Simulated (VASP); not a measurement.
# NaLaTe2 (CuAu-ordered zincblende type (invented)) (P-4m2) in VASP: relaxation of the atoms with PBEsol

Aim: the relaxation of the atoms of NaLaTe2 (CuAu-ordered zincblende type (invented)) with PBEsol.

All numbers are computed with VASP 6.6.1; they aren't measurements. Logs are shortened: lines on timing, memory, paths and dates and some standing lists are left out, and cuts for length are marked.

**1. The cell of the first run**

Symmetry: P-4m2, No. 115, tetragonal system. The conventional cell has a = 4.991 Å, b = 4.991 Å, c = 7.265 Å, α = 90.00°, β = 90.00°, γ = 90.00°. Na (site symmetry -4m2) has 4 Te at 3.11 Å within 4.1 Å. Within 4.0 Å of La (site symmetry -4m2) lie 4 Te at 3.07 Å. Te (site symmetry 2mm) has 2 La at 3.07 Å and 2 Na at 3.11 Å within 4.0 Å.

**2. Relaxation of the atoms, PBEsol (strain zz of +0.005)**

Contents of INCAR:

```
ALGO = Normal
EDIFF = 1E-7
EDIFFG = -0.002
ENCUT = 520
GGA = PS
IBRION = 2
ISIF = 2
ISMEAR = 0
LASPH = True
LCHARG = False
LREAL = False
LWAVE = False
NELM = 100
NSW = 50
PREC = Accurate
SIGMA = 0.01
```

Contents of KPOINTS:

```
k-points
0
Gamma
  4 4 4
```

Contents of POSCAR:

```
NaLaTe2
1.0
    4.9909297190      0.0000000000      0.0000000000
    0.0000000000      4.9909297190      0.0000000000
    0.0000000000      0.0000000000      7.2645971956
Na La Te
1 1 2
Direct
    0.0000000000      0.0000000000      0.0000000000
    0.5000000000      0.5000000000      0.5000000000
    0.0000000000      0.5000000000      0.2543341028
    0.5000000000      0.0000000000      0.7456658972
```

Potentials or basis: VASP PAW PBE potentials, release 64 (Na_pv, La, Te).

Started as:

```console
cat potpaw_PBE.64/Na_pv/POTCAR potpaw_PBE.64/La/POTCAR potpaw_PBE.64/Te/POTCAR > POTCAR
mpirun -np 1 vasp_std > vasp.out
```

OUTCAR:

```text
EDIFF = 1E-7
   EDIFFG = -0.002
   ENCUT = 520
   GGA = PS
   IBRION = 2
   ISIF = 2
   ISMEAR = 0
   LASPH = True
   LREAL = False
   NELM = 100
   NSW = 50
   PREC = Accurate

 ion  position               nearest neighbor table
   1  0.000  0.000  0.000-   3 3.11   4 3.11   3 3.11   4 3.11
   2  0.500  0.500  0.500-   3 3.07   4 3.07   4 3.07   3 3.07
   3  0.000  0.500  0.254-   2 3.07   2 3.07   1 3.11   1 3.11
   4  0.500  0.000  0.746-   2 3.07   2 3.07   1 3.11   1 3.11

  LATTYP: Found a simple tetragonal cell.
 ALAT       =     4.9909297190
 C/A-ratio  =     1.4555599066

  Lattice vectors:

 A1 = (   4.9909297190,   0.0000000000,   0.0000000000)
 A2 = (   0.0000000000,   4.9909297190,   0.0000000000)
 A3 = (   0.0000000000,   0.0000000000,   7.2645971956)

Analysis of symmetry for initial positions (statically):
=====================================================================
 Subroutine PRICEL returns:
 Original cell was already a primitive cell.

 Routine SETGRP: Setting up the symmetry group for a
 simple tetragonal supercell.

 Subroutine GETGRP returns: Found  8 space group operations
 (whereof  8 operations were pure point group operations)
 out of a pool of 16 trial point group operations.

The static configuration has the point symmetry D_2d.

Analysis of symmetry for dynamics (positions and initial velocities):
=====================================================================
 Subroutine PRICEL returns:
 Original cell was already a primitive cell.

 Routine SETGRP: Setting up the symmetry group for a
 simple tetragonal supercell.

 Subroutine GETGRP returns: Found  8 space group operations
 (whereof  8 operations were pure point group operations)
 out of a pool of 16 trial point group operations.

The dynamic configuration has the point symmetry D_2d.

 Subroutine INISYM returns: Found  8 space group operations
 (whereof  8 operations are pure point group operations),
 and found     1 'primitive' translations

----------------------------------------------------------------------------------------

                                     Primitive cell

  volume of cell :     180.9566

  direct lattice vectors                    reciprocal lattice vectors
     4.990929719  0.000000000  0.000000000     0.200363471  0.000000000  0.000000000
     0.000000000  4.990929719  0.000000000     0.000000000  0.200363471  0.000000000
     0.000000000  0.000000000  7.264597196     0.000000000  0.000000000  0.137653881

  length of vectors
     4.990929719  4.990929719  7.264597196     0.200363471  0.200363471  0.137653881

  position of ions in fractional coordinates (direct lattice)
     0.000000000  0.000000000  0.000000000
     0.500000000  0.500000000  0.500000000
     0.000000000  0.500000000  0.254334103
     0.500000000  0.000000000  0.745665897

  ion indices of the primitive-cell ions
   primitive index   ion index
                 1           1
                 2           2
                 3           3
                 4           4

----------------------------------------------------------------------------------------

 KPOINTS: k-points

Automatic generation of k-mesh.
 Grid dimensions read from file:
 generate k-points for:    4    4    4

 Generating k-lattice:

  Cartesian coordinates                     Fractional coordinates (reciprocal lattice)
     0.050090868  0.000000000  0.000000000     0.250000000  0.000000000  0.000000000
     0.000000000  0.050090868  0.000000000     0.000000000  0.250000000  0.000000000
     0.000000000  0.000000000  0.034413470     0.000000000  0.000000000  0.250000000

  Length of vectors
     0.050090868  0.050090868  0.034413470

  Shift w.r.t. Gamma in fractional coordinates (k-lattice)
     0.000000000  0.000000000  0.000000000

 Subroutine IBZKPT returns following result:
 ===========================================

 Found     18 irreducible k-points:

 Following reciprocal coordinates:
            Coordinates               Weight
  0.000000  0.000000  0.000000      1.000000
  0.250000  0.000000  0.000000      4.000000
  0.500000  0.000000  0.000000      2.000000
  0.250000  0.250000  0.000000      4.000000
  0.500000  0.250000  0.000000      4.000000
  0.500000  0.500000  0.000000      1.000000
[... 10 lines left out ...]
  0.500000  0.250000  0.500000      4.000000
  0.500000  0.500000  0.500000      1.000000
   k-points           NKPTS =     18   k-points in BZ     NKDIM =     18   number of bands    NBANDS=     19
   number of dos      NEDOS =    301   number of ions     NIONS =      4
   total plane-waves  NPLWV =  86400
   dimension x,y,z NGX =    40 NGY =   40 NGZ =   54
   dimension x,y,z NGXF=    80 NGYF=   80 NGZF=  108
   ions per type =               1   1   2
   NGX,Y,Z   is equivalent  to a cutoff of  13.32, 13.32, 12.36 a.u.
   NGXF,Y,Z  is equivalent  to a cutoff of  26.65, 26.65, 24.72 a.u.
 SYSTEM =  unknown system
   PREC   = accura    normal or accurate (medium, high low for compatibility)
   ISTART =      0    job   : 0-new  1-cont  2-samecut
   ICHARG =      2    charge: 1-file 2-atom 10-const
   ISPIN  =      1    spin polarized calculation?
   LNONCOLLINEAR =      F non collinear calculations
   LSORBIT =      F    spin-orbit coupling
   LASPH  =      T    aspherical Exc in radial PAW
   ENCUT  =  520.0 eV  38.22 Ry    6.18 a.u.   9.28  9.28 13.51*2*pi/ulx,y,z
   NELM   =    100;   NELMIN=  2; NELMDL= -5     # of ELM steps
   EDIFF  = 0.1E-06   stopping-criterion for ELM
   LREAL  =      F    real-space projection
   EDIFFG = -.2E-02   stopping-criterion for IOM
   NSW    =     50    number of steps for IOM
   IBRION =      2    ionic relax: 0-MD 1-quasi-New 2-CG
   NFREE  =      1    steps in history (QN), initial steepest desc. (CG)
   ISIF   =      2    stress and relaxation
   ISYM   =      2    0-nonsym 1-usesym 2-fastsym
   POTIM  = 0.5000    time-step for ionic-motion
   TEBEG  =    0.0;   TEEND  =   0.0 temperature during run
   PSTRESS=    0.0 pullay stress
   NELECT =      30.0000    total number of electrons
   NUPDOWN=      -1.0000    fix difference up-down
   EMIN   =  10.00;   EMAX   =-10.00  energy-range for DOS
   EFERMI =   0.00;   METHOD = LEGACY
   ISMEAR =     0;   SIGMA  =   0.01  broadening in eV -4-tet -1-fermi 0-gaus
   EFERMI_NEDOS =   21; number of points for ismear=-14 and -15
   IALGO  =     38    algorithm
   IMIX   =      4    mixing-type and parameters
     AMIX     =   0.40;   BMIX     =  1.00
     AMIX_MAG =   1.60;   BMIX_MAG =  1.00
  volume/ion in A,a.u.               =      45.24       305.29
  Fermi-wavevector in a.u.,A,eV,Ry     =   0.899340  1.699506 11.004554  0.808812
  Thomas-Fermi vector in A             =   2.022161
   LORBIT       =      0    0 simple, 1 ext, 2 COOP (PROOUT), +10 PAW based schemes
   GGA     = PS    functional components
   LHFCALC =     F    Hartree Fock is set to
   AEXX    =    0.0000 exact exchange contribution
   IVDW    =     0    specifies the selected vdW correction
   LEPSILON=     F    determine dielectric tensor
   LRPA    =     F    only Hartree local field effects (RPA)
 conjugate gradient relaxation of ions
 non-spin polarized calculation
 Gauss-broadening in eV      SIGMA  =   0.01
  energy-cutoff  :      520.00
  volume of cell :      180.96
 maximum number of plane-waves:      4895
 NGX is ok and might be reduce to    40
   NGX = 19   NGY = 19   NGZ = 27

--------------------------------------- Ionic step        1  -------------------------------------------

 number of electron      29.9999986 magnetization

 Free energy of the ion-electron system (eV)
  ---------------------------------------------------
  ext. energy  EPLUGINS =         0.00000000
  ---------------------------------------------------
  free energy    TOTEN  =       -17.94921913 eV

  energy without entropy =      -17.94921913  energy(sigma->0) =      -17.94921913

------------------------ aborting loop because EDIFF is reached ----------------------------------------

  FORCE on cell =-STRESS in cart. coord.  units (eV):
  Direction    XX          YY          ZZ          XY          YZ          ZX
  --------------------------------------------------------------------------------------
  -------------------------------------------------------------------------------------
  Total       -0.1270077     -0.1270077     -0.1695710      0.0000000      0.0000000      0.0000000
  in kB       -1.1245171     -1.1245171     -1.5013699      0.0000000      0.0000000      0.0000000
  external PRESSURE =      -1.2501347 kB  Pullay stress =       0.0000000 kB

 VOLUME and BASIS-vectors are now :
 -----------------------------------------------------------------------------
  energy-cutoff  :      520.00
  volume of cell :      180.96
      direct lattice vectors                 reciprocal lattice vectors
     4.990929719  0.000000000  0.000000000     0.200363471  0.000000000  0.000000000
     0.000000000  4.990929719  0.000000000     0.000000000  0.200363471  0.000000000
     0.000000000  0.000000000  7.264597196     0.000000000  0.000000000  0.137653881
[... 77 lines left out ...]
 POSITION                                       TOTAL-FORCE (eV/Angst)
 -----------------------------------------------------------------------------------
      0.00000      0.00000      0.00000         0.000000     -0.000000      0.000000
      2.49546      2.49546      3.63230        -0.000000      0.000000      0.000000
      0.00000      2.49546      1.85185        -0.000000     -0.000000      0.006524
      2.49546      0.00000      5.41275         0.000000     -0.000000     -0.006524
 -----------------------------------------------------------------------------------
    total drift:                                0.000000      0.000000      0.000000

  FREE ENERGIE OF THE ION-ELECTRON SYSTEM (eV)
  ---------------------------------------------------
  free  energy   TOTEN  =       -17.9493642726 eV

  energy  without entropy=      -17.9493642726  energy(sigma->0) =      -17.94936427

--------------------------------------- Ionic step        4  -------------------------------------------

 number of electron      29.9999986 magnetization

 Free energy of the ion-electron system (eV)
  ---------------------------------------------------
  ext. energy  EPLUGINS =         0.00000000
  ---------------------------------------------------
  free energy    TOTEN  =       -17.94937331 eV

  energy without entropy =      -17.94937331  energy(sigma->0) =      -17.94937331

 E-fermi :   1.5739     XC(G=0):  -7.3636

 val. band max:        1.5087934389   @ k =   0.0000   0.0000   0.5000
 cond. band min:       3.6632175645   @ k =   0.0000   0.0000   0.0000
 fundamental gap:      2.1544241256
 Fermi energy:         1.5739371231

 k-point     1 :       0.0000    0.0000    0.0000
  band No.  band energies     occupation
      1     -30.5633      2.00000
      2     -21.2510      2.00000
      3     -21.2510      2.00000
      4     -21.2436      2.00000
      5     -14.3757      2.00000
      6     -14.2568      2.00000
[... 11 lines left out ...]
     18       4.2257      0.00000
     19       4.2707      0.00000
[... 394 lines left out ...]
 POSITION                                       TOTAL-FORCE (eV/Angst)
 -----------------------------------------------------------------------------------
      0.00000      4.99093      7.26460         0.000000      0.000000      0.000000
      2.49546      2.49546      3.63230        -0.000000     -0.000000      0.000000
      0.00000      2.49546      1.85316        -0.000000      0.000000      0.000017
      2.49546      4.99093      5.41144        -0.000000      0.000000     -0.000017
 -----------------------------------------------------------------------------------
    total drift:                                0.000000      0.000000      0.000000

  FREE ENERGIE OF THE ION-ELECTRON SYSTEM (eV)
  ---------------------------------------------------
  free  energy   TOTEN  =       -17.9493733118 eV

  energy  without entropy=      -17.9493733118  energy(sigma->0) =      -17.94937331

 reached required accuracy - stopping structural energy minimisation
```

It took 2.9 min on 1 thread of AMD EPYC 7R43 (Zen 3), shared host; peak memory 0.3 GiB.

What came out:

```yaml
Free_energy: -17.9494 eV
Energy_gained_by_relaxing: 0.0 meV/atom
Ionic_steps: 4
Pressure_after_relaxing: -0.1 GPa
Band_gap_on_the_k_mesh: 2.15 eV (least direct gap 2.30 eV)
```

Step by step:
```csv
step,energy change (eV),largest force (eV/Å),pressure (GPa)
1,0.0000,0.0275,-0.13
2,-0.0001,0.0209,-0.11
3,-0.0001,0.0065,-0.09
4,-0.0002,0.0000,-0.08
```

Final structure:
```
Na La Te
1.0
     4.99093    0.00000    0.00000
     0.00000    4.99093    0.00000
     0.00000    0.00000    7.26460
Na La Te
1 1 2
Direct
  0.00000 0.00000 0.00000
  0.50000 0.50000 0.50000
  0.00000 0.50000 0.25509
  0.50000 0.00000 0.74491
```

Caveat: the cell differs from its parent crystal (strain zz of +0.005); the PAW data sets were made with another functional, which shifts forces and pressure a little; spin-orbit coupling is left out, which moves the levels of the heavy elements. A k mesh can miss the band edges.
